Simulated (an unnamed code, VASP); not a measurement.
# WO2 in two plane-wave programs

Aim: how closely do two programs agree when they are given the same cell, functional and k mesh? The cell is taken from a series of runs on this material, whose earlier steps may have relaxed, scaled, displaced or heated it; both programs get it as it stands.

Program: the unnamed code. Level of theory: plane waves, with VASP 6.6.1 beside it; LDA. Results are calculated unless marked as measured.

### Step 1. Starting point

The cell holds 3 atoms: 1 W and 2 O. Its edges and angles: a = 2.997 Å, b = 2.891 Å, c = 28.308 Å, α = 90.0°, β = 90.0°, γ = 121.2°. Vacuum lies along c.

Structure file:

```
W O
1.0
     2.99729    0.00000    0.00000
    -1.49864    2.47212    0.00000
     0.00000    0.00000   28.30800
W O
1 2
Direct
  0.00000 0.00000 0.35326
  0.34395 0.68790 0.39362
  0.65605 0.31210 0.31289
```

### Step 2. VASP: zone-centre phonons, LDA, pair 1

Second derivatives magnify differences that forces hide, and they need a tight electronic threshold.

Lines of VASP's logs that name or quote its potential files are left out.

File INCAR:

```
SYSTEM = WO2
PREC = Accurate
ENCUT = 600
EDIFF = 1E-08
NELM = 120
ISMEAR = 1
SIGMA = 0.2
LREAL = .FALSE.
ALGO = Normal
GGA = PW92
NBANDS = 15
LASPH = .TRUE.
LORBIT = 11
LWAVE = .FALSE.
LCHARG = .FALSE.
ISIF = 2
IBRION = 8
GGA_COMPAT = .FALSE.
NELMDL = -8
KPAR = 2
```

File POSCAR:

```
WO2
1.0
    2.9972852933      0.0000000000      0.0000000000
   -1.4986426467      2.4721192442      0.0000000000
    0.0000000000      0.0000000000     28.3080000000
W O
1 2
Direct
    0.0000000000      0.0000000000      0.3532570298
    0.3439511860      0.6879023720      0.3936223957
    0.6560488140      0.3120976280      0.3128916639
```

File KPOINTS:

```
Automatic mesh
0
Gamma
18 18 1
0 0 0
```

Potentials, in the order of the species: W and O (LDA family, release 64).

On the command line:

```
$ mpirun -np 2 vasp_std
```

Numbers of over 12 decimals in the logs are rounded to 6 here.

What it wrote:

```text
[banner, memory and clock lines left out]
running    2 mpi-ranks, on    1 nodes
 distrk:  each k-point on    1 cores,    2 groups
 distr:  one band on    1 cores,    1 groups

 POSCAR found type information on POSCAR W O
 POSCAR found :  2 types and       3 ions
|                                                                             |
|               ----> ADVICE to this user running VASP <----                  |
|                                                                             |
|     You enforced a specific xc type in the INCAR file but a different       |
|     [... a line on the potential file left out ...]
|     I HOPE YOU KNOW WHAT YOU ARE DOING!                                     |
|                                                                             |

 LDA part: xc-table for (Slater(with rela. corr.)+PW92), standard interpolation
 POSCAR, INCAR and KPOINTS ok, starting setup
 FFT: planning ... GRIDC
 FFT: planning ... GRID_SOFT
 FFT: planning ... GRID
 WAVECAR not read
 entering main loop
       N       E                     dE             d eps       ncg     rms          rms(c)
DAV:   1     0.176485237008E+03    0.17649E+03   -0.69305E+03  2746   0.978E+02
DAV:   2    -0.107025560941E+02   -0.18719E+03   -0.17236E+03  4808   0.212E+02
DAV:   3    -0.346993499435E+02   -0.23997E+02   -0.23696E+02  3893   0.990E+01
DAV:   4    -0.351394727533E+02   -0.44012E+00   -0.43729E+00  3648   0.155E+01
DAV:   5    -0.351467007148E+02   -0.72280E-02   -0.71926E-02  3661   0.164E+00
DAV:   6    -0.351468172585E+02   -0.11654E-03   -0.11651E-03  3675   0.225E-01
DAV:   7    -0.351468204889E+02   -0.32304E-05   -0.32297E-05  3817   0.309E-02
DAV:   8    -0.351468205876E+02   -0.98736E-07   -0.98921E-07  3767   0.506E-03    0.372E+01
DAV:   9    -0.308705288726E+02    0.42763E+01   -0.18346E+01  3318   0.375E+01    0.123E+01
DAV:  10    -0.305971866488E+02    0.27334E+00   -0.37278E+00  3185   0.186E+01    0.125E+01
DAV:  11    -0.303720131452E+02    0.22517E+00   -0.63598E-01  3789   0.811E+00    0.419E+00
DAV:  12    -0.303536609999E+02    0.18352E-01   -0.62077E-02  3423   0.260E+00    0.806E-01
DAV:  13    -0.303535955921E+02    0.65408E-04   -0.23782E-03  3943   0.384E-01    0.357E-01
DAV:  14    -0.303534433194E+02    0.15227E-03   -0.10911E-03  3857   0.265E-01    0.172E-01
[...]
DAV:  22    -0.303535349887E+02   -0.73538E-06   -0.83862E-09  3197   0.445E-04    0.401E-04
DAV:  23    -0.303535359752E+02   -0.98649E-06   -0.27736E-08  3016   0.565E-04    0.769E-04
DAV:  24    -0.303535362985E+02   -0.32336E-06   -0.66530E-09  3139   0.303E-04    0.632E-05
DAV:  25    -0.303535364303E+02   -0.13172E-06   -0.17865E-09  2947   0.160E-04    0.254E-05
DAV:  26    -0.303535364802E+02   -0.49974E-07   -0.47338E-10  2940   0.927E-05    0.884E-06
DAV:  27    -0.303535365241E+02   -0.43813E-07   -0.54499E-10  2541   0.943E-05    0.397E-05
DAV:  28    -0.303535365385E+02   -0.14437E-07   -0.83314E-11  2674   0.556E-05    0.227E-05
DAV:  29    -0.303535365424E+02   -0.38985E-08    0.28669E-11  2919   0.295E-05
   1 F= -.30353537E+02 E0= -.30353286E+02  d E =-.750490E-03
 Linear response reoptimize wavefunctions to high precision
DAV:   1    -0.303535365434E+02   -0.10041E-08    0.48504E-11  3192   0.134E-05
DAV:   2    -0.303535365434E+02   -0.10914E-10    0.56384E-11  2744   0.432E-06
 Linear response DOF=           6
 Linear response progress:
  Degree of freedom:   1/  6
       N       E                     dE             d eps       ncg     rms          rms(c)
RMM:   1    -0.108948264443E+00   -0.10895E+00   -0.83135E-02  6151   0.206E+00
RMM:   2    -0.104317040267E+00    0.46312E-02   -0.47417E-03  4282   0.493E-01    0.173E-01
RMM:   3    -0.103991439042E+00    0.32560E-03   -0.24713E-04  4312   0.896E-02    0.100E-01
RMM:   4    -0.104036995869E+00   -0.45557E-04   -0.28021E-04  4353   0.105E-01    0.994E-03
RMM:   5    -0.104093080860E+00   -0.56085E-04   -0.33684E-06  4657   0.116E-02    0.204E-03
RMM:   6    -0.104098198275E+00   -0.51174E-05   -0.27628E-07  4634   0.270E-03    0.428E-04
RMM:   7    -0.104098258698E+00   -0.60423E-07   -0.21389E-08  4901   0.581E-04    0.221E-04
RMM:   8    -0.104098374582E+00   -0.11588E-06   -0.29154E-09  4727   0.223E-04    0.359E-05
RMM:   9    -0.104098347945E+00    0.26637E-07    0.65410E-09  4985   0.452E-05    0.120E-05
RMM:  10    -0.104098387216E+00   -0.39271E-07   -0.55283E-10  4809   0.233E-05    0.171E-06
RMM:  11    -0.104098388363E+00   -0.11470E-08   -0.12537E-08  4701   0.816E-06    0.624E-07
 first order change of Fermi-energy   0.70641E-03
 force on displaced ion       1 direction 1 : -11.229   0.000   0.000
 Linear response progress:
  Degree of freedom:   2/  6
       N       E                     dE             d eps       ncg     rms          rms(c)
RMM:   1    -0.111412729430E+00   -0.11141E+00   -0.94616E-02  6068   0.204E+00
RMM:   2    -0.105521027983E+00    0.58917E-02   -0.50218E-03  4253   0.490E-01    0.168E-01
RMM:   3    -0.104952678791E+00    0.56835E-03   -0.28748E-04  4283   0.101E-01    0.968E-02
RMM:   4    -0.104814134374E+00    0.13854E-03   -0.42281E-04  4423   0.123E-01    0.148E-02
RMM:   5    -0.104830261737E+00   -0.16127E-04   -0.72803E-06  4726   0.171E-02    0.828E-03
RMM:   6    -0.104872752632E+00   -0.42491E-04   -0.11327E-06  4558   0.735E-03    0.137E-03
[...]
RMM:   5    -0.154448125318E+00    0.51019E-04   -0.13014E-04  4715   0.542E-02    0.214E-02
RMM:   6    -0.154534563859E+00   -0.86439E-04   -0.15306E-05  4791   0.279E-02    0.422E-03
RMM:   7    -0.154528266765E+00    0.62971E-05   -0.18979E-06  4542   0.698E-03    0.275E-03
RMM:   8    -0.154523988381E+00    0.42784E-05   -0.13485E-05  5001   0.163E-02    0.164E-03
RMM:   9    -0.154526525094E+00   -0.25367E-05   -0.12210E-06  4825   0.404E-03    0.751E-04
RMM:  10    -0.154528941753E+00   -0.24167E-05   -0.90075E-07  5087   0.312E-03    0.474E-04
RMM:  11    -0.154529766544E+00   -0.82479E-06   -0.11824E-07  5106   0.197E-03    0.269E-04
RMM:  12    -0.154530084056E+00   -0.31751E-06    0.14859E-06  5272   0.174E-03    0.129E-04
RMM:  13    -0.154530155274E+00   -0.71218E-07   -0.56972E-07  5173   0.669E-04    0.745E-05
RMM:  14    -0.154530027925E+00    0.12735E-06   -0.13729E-06  5163   0.398E-04    0.383E-05
RMM:  15    -0.154530051220E+00   -0.23295E-07    0.38606E-08  5129   0.228E-04    0.162E-05
RMM:  16    -0.154530140216E+00   -0.88995E-07   -0.19850E-07  5036   0.158E-04    0.105E-05
RMM:  17    -0.154530110730E+00    0.29486E-07    0.43536E-08  5018   0.101E-04    0.345E-06
RMM:  18    -0.154530116326E+00   -0.55955E-08   -0.57646E-08  4928   0.436E-05    0.112E-06
 first order change of Fermi-energy   0.27992E-02
 force on displaced ion       1 direction 3 :   0.000  -0.728 -32.114
 Linear response progress:
  Degree of freedom:   4/  6
       N       E                     dE             d eps       ncg     rms          rms(c)
RMM:   1    -0.351779155965E+00   -0.35178E+00    0.31600E-01 10274   0.435E+00
RMM:   2    -0.346924070491E+00    0.48551E-02   -0.72225E-03  7555   0.684E-01    0.280E-01
RMM:   3    -0.347999695958E+00   -0.10756E-02   -0.48759E-04  7191   0.149E-01    0.160E-01
RMM:   4    -0.349600704365E+00   -0.16010E-02   -0.34640E-04  6914   0.133E-01    0.169E-02
RMM:   5    -0.349468753966E+00    0.13195E-03   -0.15539E-05  8231   0.275E-02    0.376E-03
RMM:   6    -0.349414529055E+00    0.54225E-04   -0.89594E-07  7665   0.634E-03    0.126E-03
RMM:   7    -0.349410639789E+00    0.38893E-05   -0.57893E-08  8882   0.172E-03    0.537E-04
RMM:   8    -0.349411064190E+00   -0.42440E-06    0.31614E-08  8804   0.406E-04    0.188E-04
RMM:   9    -0.349411309408E+00   -0.24522E-06    0.35114E-08  8739   0.116E-04    0.498E-05
RMM:  10    -0.349411357550E+00   -0.48142E-07    0.86771E-09  8639   0.477E-05    0.185E-05
RMM:  11    -0.349411370095E+00   -0.12545E-07    0.45880E-08  9173   0.235E-05    0.612E-06
RMM:  12    -0.349411386373E+00   -0.16278E-07    0.38631E-09  8379   0.129E-05    0.211E-06
RMM:  13    -0.349411391236E+00   -0.48626E-08    0.38801E-10  7769   0.101E-05    0.375E-07
 first order change of Fermi-energy  -0.72917E-04
 force on displaced ion       2 direction 1 :  -7.817  -0.092  -0.004
 Linear response progress:
  Degree of freedom:   5/  6
       N       E                     dE             d eps       ncg     rms          rms(c)
RMM:   1    -0.349945457570E+00   -0.34995E+00    0.30482E-01  5721   0.433E+00
RMM:   2    -0.345016394156E+00    0.49291E-02   -0.73404E-03  4166   0.670E-01    0.262E-01
RMM:   3    -0.346161812223E+00   -0.11454E-02   -0.48770E-04  4021   0.146E-01    0.149E-01
RMM:   4    -0.347748553613E+00   -0.15867E-02   -0.30727E-04  3787   0.125E-01    0.175E-02
RMM:   5    -0.347668666789E+00    0.79887E-04   -0.15885E-05  4711   0.268E-02    0.830E-03
RMM:   6    -0.347601415283E+00    0.67252E-04   -0.25399E-06  4454   0.104E-02    0.193E-03
RMM:   7    -0.347586828143E+00    0.14587E-04   -0.11606E-07  4503   0.214E-03    0.104E-03
RMM:   8    -0.347585899805E+00    0.92834E-06   -0.15738E-08  4861   0.723E-04    0.425E-04
RMM:   9    -0.347586182771E+00   -0.28297E-06   -0.40496E-09  4879   0.376E-04    0.796E-05
RMM:  10    -0.347586014585E+00    0.16819E-06    0.10379E-08  4772   0.805E-05    0.253E-05
RMM:  11    -0.347586073788E+00   -0.59203E-07    0.58806E-08  4936   0.517E-05    0.844E-06
RMM:  12    -0.347586064102E+00    0.96859E-08   -0.13441E-08  4963   0.479E-05    0.687E-06
 first order change of Fermi-energy   0.17595E+00
 force on displaced ion       2 direction 2 :   0.000  -8.271  -0.236
 Linear response progress:
  Degree of freedom:   6/  6
       N       E                     dE             d eps       ncg     rms          rms(c)
RMM:   1    -0.409422637923E+00   -0.40942E+00    0.25164E-01  5478   0.429E+00
RMM:   2    -0.397633550757E+00    0.11789E-01   -0.68054E-03  4136   0.715E-01    0.573E-01
RMM:   3    -0.397932275639E+00   -0.29872E-03   -0.16240E-03  4624   0.271E-01    0.330E-01
RMM:   4    -0.399015317836E+00   -0.10830E-02   -0.77342E-04  4214   0.181E-01    0.116E-01
RMM:   5    -0.399067190578E+00   -0.51873E-04   -0.25822E-04  4663   0.107E-01    0.304E-02
RMM:   6    -0.398695360497E+00    0.37183E-03   -0.65798E-05  4607   0.573E-02    0.624E-03
RMM:   7    -0.398670694277E+00    0.24666E-04   -0.22732E-06  4768   0.916E-03    0.211E-03
RMM:   8    -0.398647444184E+00    0.23250E-04   -0.58191E-07  4546   0.340E-03    0.120E-03
RMM:   9    -0.398604501526E+00    0.42943E-04   -0.17688E-06  4836   0.533E-03    0.701E-04
RMM:  10    -0.398581182428E+00    0.23319E-04   -0.12410E-06  5096   0.400E-03    0.332E-04
RMM:  11    -0.398576711743E+00    0.44707E-05   -0.16380E-07  5003   0.140E-03    0.222E-04
RMM:  12    -0.398572719783E+00    0.39920E-05    0.79120E-08  5149   0.911E-04    0.916E-05
RMM:  13    -0.398570287418E+00    0.24324E-05   -0.90351E-07  5243   0.700E-04    0.439E-05
RMM:  14    -0.398569454944E+00    0.83247E-06    0.21186E-07  5128   0.250E-04    0.243E-05
RMM:  15    -0.398568831818E+00    0.62313E-06    0.25481E-07  5163   0.208E-04    0.127E-05
RMM:  16    -0.398568574705E+00    0.25711E-06    0.20506E-07  5053   0.139E-04    0.630E-06
RMM:  17    -0.398568490836E+00    0.83869E-07    0.81719E-08  5051   0.758E-05    0.463E-06
RMM:  18    -0.398568443521E+00    0.47315E-07    0.61088E-09  5059   0.610E-05    0.148E-06
RMM:  19    -0.398568425489E+00    0.18031E-07    0.35366E-09  4844   0.359E-05    0.122E-06
RMM:  20    -0.398568412863E+00    0.12627E-07    0.60373E-09  4567   0.221E-05    0.821E-07
RMM:  21    -0.398568402385E+00    0.10478E-07   -0.63151E-09  4525   0.201E-05    0.262E-07
RMM:  22    -0.398568400482E+00    0.19027E-08   -0.89616E-10  4471   0.141E-05    0.126E-07
 first order change of Fermi-energy  -0.27301E+01
 force on displaced ion       2 direction 3 :   0.000  -0.179 -19.159
 Linear response finished
```

OUTCAR, selected parts (step 2):

```text
ion  position               nearest neighbor table
   1  0.000  0.000  0.353-   3 2.04   2 2.04   3 2.04   2 2.04   3 2.05   2 2.05
   2  0.344  0.688  0.394-   1 2.04   1 2.04   1 2.05
   3  0.656  0.312  0.313-   1 2.04   1 2.04   1 2.05

  LATTYP: Found a base centered orthorhombic cell.
 ALAT       =     2.9972852933
 B/A-ratio  =     1.6495721977
 C/A-ratio  =     9.4445463911

 Subroutine GETGRP returns: Found  4 space group operations
 (whereof  2 operations were pure point group operations)

The static configuration has the point symmetry C_1h.
 The point group associated with its full space group is C_2h.

 Found     91 irreducible k-points:

   k-points           NKPTS =     91   k-points in BZ     NKDIM =     91   number of bands    NBANDS=     15

   dimension x,y,z NGX =    24 NGY =   24 NGZ =  240
   dimension x,y,z NGXF=    48 NGYF=   48 NGZF=  480

   ENCUT  =  600.0 eV  44.10 Ry    6.64 a.u.   5.99  5.77 56.54*2*pi/ulx,y,z

   NELECT =      18.0000    total number of electrons

 k-points in reciprocal lattice and weights: Automatic mesh
   0.00000000  0.00000000  0.00000000       0.003
   0.05555556  0.00000000  0.00000000       0.012
   0.11111111  0.00000000  0.00000000       0.012
   0.16666667  0.00000000  0.00000000       0.012
   0.22222222  0.00000000  0.00000000       0.012
   0.27777778  0.00000000  0.00000000       0.012
   0.33333333  0.00000000  0.00000000       0.012
   0.38888889 -0.00000000  0.00000000       0.012
   0.44444444  0.00000000  0.00000000       0.012
[...]
0.11111111  0.44444444  0.00000000       0.006
   0.00000000  0.50000000  0.00000000       0.003

 average (electrostatic) potential at core
       1 -52.0064       2 -82.0336       3 -82.0336

  Total       -2.6743896     -1.5156960      0.1490852      0.0000000     -0.0143120      0.0000000
  in kB      -20.4281278    -11.5775327      1.1387759      0.0000000     -0.1093212      0.0000000
  external PRESSURE =     -10.2889615 kB  Pullay stress =       0.0000000 kB

  energy-cutoff  :      600.00
  volume of cell :      209.75
      direct lattice vectors                 reciprocal lattice vectors
     2.997285293  0.000000000  0.000000000     0.333635241  0.202255616  0.000000000
    -1.498642647  2.472119244  0.000000000     0.000000000  0.404511232  0.000000000
     0.000000000  0.000000000 28.308000000     0.000000000  0.000000000  0.035325703

 POSITION                                       TOTAL-FORCE (eV/Angst)
 -----------------------------------------------------------------------------------
      0.00000      0.00000     10.00000         0.000000      0.000000     -0.000000
     -0.00000      1.70058     11.14266         0.000000     -0.006253      0.102967
      1.49864      0.77154      8.85734        -0.000000      0.006253     -0.102967
 -----------------------------------------------------------------------------------
    total drift:                               -0.000000     -0.000001      0.000011

 Eigenvectors and eigenvalues of the dynamical matrix
 ----------------------------------------------------

   1 f  =   18.437989 THz   115.849305 2PiTHz  615.025128 cm-1    76.253363 meV
             X         Y         Z           dx          dy          dz
      0.000000  0.000000 10.000000     0.000000    0.000000    0.000000
     -0.000000  1.700577 11.142663     0.000000   -0.001925   -0.707104
      1.498643  0.771543  8.857337    -0.000000    0.001925    0.707104

   2 f  =   16.979451 THz   106.685038 2PiTHz  566.373526 cm-1    70.221336 meV
             X         Y         Z           dx          dy          dz
      0.000000  0.000000 10.000000    -0.000000    0.015207    0.384677
     -0.000000  1.700577 11.142663     0.000000   -0.026713   -0.652060
      1.498643  0.771543  8.857337     0.000000   -0.026713   -0.652060

   3 f  =   12.381477 THz    77.795117 2PiTHz  413.001630 cm-1    51.205653 meV
             X         Y         Z           dx          dy          dz
      0.000000  0.000000 10.000000    -0.000000   -0.000000   -0.000000
     -0.000000  1.700577 11.142663    -0.707107    0.000000   -0.000000
      1.498643  0.771543  8.857337     0.707107   -0.000000    0.000000

   4 f  =   12.190076 THz    76.592505 2PiTHz  406.617158 cm-1    50.414080 meV
             X         Y         Z           dx          dy          dz
      0.000000  0.000000 10.000000    -0.000000    0.000000    0.000000
     -0.000000  1.700577 11.142663    -0.000000   -0.707104    0.001925
      1.498643  0.771543  8.857337     0.000000    0.707104   -0.001925

   5 f  =   11.034623 THz    69.332583 2PiTHz  368.075415 cm-1    45.635515 meV
             X         Y         Z           dx          dy          dz
      0.000000  0.000000 10.000000    -0.000000    0.383304   -0.015480
     -0.000000  1.700577 11.142663     0.000000   -0.652464    0.026634
      1.498643  0.771543  8.857337     0.000000   -0.652464    0.026634

   6 f  =   10.021311 THz    62.965756 2PiTHz  334.274964 cm-1    41.444795 meV
             X         Y         Z           dx          dy          dz
      0.000000  0.000000 10.000000     0.385536    0.000000   -0.000000
     -0.000000  1.700577 11.142663    -0.652442   -0.000000    0.000000
      1.498643  0.771543  8.857337    -0.652442   -0.000000    0.000000

   7 f/i=    0.001700 THz     0.010682 2PiTHz    0.056710 cm-1     0.007031 meV
             X         Y         Z           dx          dy          dz
      0.000000  0.000000 10.000000    -0.000000    0.088094    0.918721
     -0.000000  1.700577 11.142663    -0.000000    0.026038    0.270956
      1.498643  0.771543  8.857337    -0.000000    0.026038    0.270956

   8 f/i=    0.005456 THz     0.034283 2PiTHz    0.182004 cm-1     0.022566 meV
             X         Y         Z           dx          dy          dz
      0.000000  0.000000 10.000000     0.922693    0.000000    0.000000
     -0.000000  1.700577 11.142663     0.272615    0.000000    0.000000
      1.498643  0.771543  8.857337     0.272615    0.000000    0.000000

   9 f/i=    0.019044 THz     0.119660 2PiTHz    0.635253 cm-1     0.078761 meV
             X         Y         Z           dx          dy          dz
      0.000000  0.000000 10.000000     0.000000   -0.919286    0.087949
     -0.000000  1.700577 11.142663     0.000000   -0.269998    0.026284
      1.498643  0.771543  8.857337     0.000000   -0.269998    0.026284

 ELASTIC MODULI CONTR FROM IONIC RELAXATION (kBar)
 Direction    XX          YY          ZZ          XY          YZ          ZX
 --------------------------------------------------------------------------------
 XX        -392.9770   -111.0953   -345.5963      0.0000    143.6297     -0.0000
 YY        -111.0953   -416.6898   -325.8580      0.0000   -174.4146      0.0000
 ZZ        -345.5963   -325.8580   -439.0388      0.0000     -1.0176      0.0000
 XY           0.0000      0.0000      0.0000   -204.8499      0.0000    213.7576
 YZ         143.6297   -174.4146     -1.0176      0.0000   -172.4933      0.0000
 ZX          -0.0000      0.0000      0.0000    213.7576      0.0000   -223.0526
 --------------------------------------------------------------------------------
```

This run has no spin polarisation, so a moment on W, if there is one, isn't seen. The data set W keeps the semicore shell frozen, which is cheaper and a little less accurate.

(Continued in part 2 of 2.)

[Lines on the potential files, build, host, timing and source positions are cut from VASP's logs without a mark.]

[Logs are printed without paths, hosts, clocks, repeated set-up lines and the standing remarks that a program may print on its own settings, such as how far it seeks lower states.]

[Hosts, paths, dates, database ids (printed as entryN), source tags and the programs' standing remarks are cut or masked in the printed files.]

[VASP runs that did not converge can be left out without a line of their own.]
